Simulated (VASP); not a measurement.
```yaml
crystal:
  lattice:
    - [2.23717, -3.87488, 0.00000]
    - [2.23717, 3.87488, 0.00000]
    - [0.00000, 0.00000, 6.02760]
  atoms:
    - { symbol: Te, position: [0.00000, 0.26452, 0.66667] }
    - { symbol: Te, position: [0.73548, 0.73548, 0.00000] }
    - { symbol: Te, position: [0.26452, 0.00000, 0.33333] }
```

The numbers are results of TPSS meta-GGA, VASP's PBE PAW potentials (set 64) (plane waves; VASP 6.6.1), not measurements. Run with 520 eV cut-off, 7×7×4 Γ-centred mesh, tetrahedra with Blöchl corrections, potentials Te.

Unless said otherwise, spin-orbit coupling is left out, though it shifts the bands of the heavy elements here.

Problem. Tabulate the total density of states (states/eV per cell) against energy (eV; zero at the valence-band maximum or, without a gap, the Fermi level).

Solution. 
| E (eV) | DOS (states/eV) |
|---|---|
| -9.96 | 3.02 |
| -9.64 | 1.24 |
| -9.31 | 0.71 |
| -8.88 | 0.34 |
| -8.55 | 0.13 |
| -8.23 | 0.00 |
| -7.90 | 0.00 |
| -7.58 | 0.00 |
| -7.14 | 0.00 |
| -6.82 | 0.00 |
| -6.49 | 0.00 |
| -6.17 | 0.00 |
| -5.84 | 0.00 |
| -5.41 | 0.13 |
| -5.08 | 1.73 |
| -4.76 | 2.41 |
| -4.43 | 3.37 |
| -4.11 | 2.66 |
| -3.67 | 1.95 |
| -3.35 | 3.70 |
| -3.02 | 1.91 |
| -2.70 | 2.22 |
| -2.26 | 1.45 |
| -1.94 | 1.93 |
| -1.61 | 3.60 |
| -1.29 | 3.32 |
| -0.96 | 3.18 |
| -0.53 | 1.84 |
| -0.20 | 0.19 |
| 0.12 | 0.00 |
| 0.45 | 0.00 |
| 0.77 | 0.82 |
| 1.21 | 3.26 |
| 1.53 | 1.91 |
| 1.86 | 3.74 |
| 2.18 | 2.25 |
| 2.51 | 1.79 |
| 2.94 | 1.35 |
| 3.27 | 0.29 |
| 3.59 | 0.17 |
Within 2 eV below the valence-band maximum the largest weight inside VASP's projection spheres is Te p.

The empty range above zero is wider than the true gap of this calculation: both band edges lie at H, which the 7×7×4 mesh misses, and with the band path included the gap is 0.17 eV.

The crystal is trigonal Te. It was relaxed first.
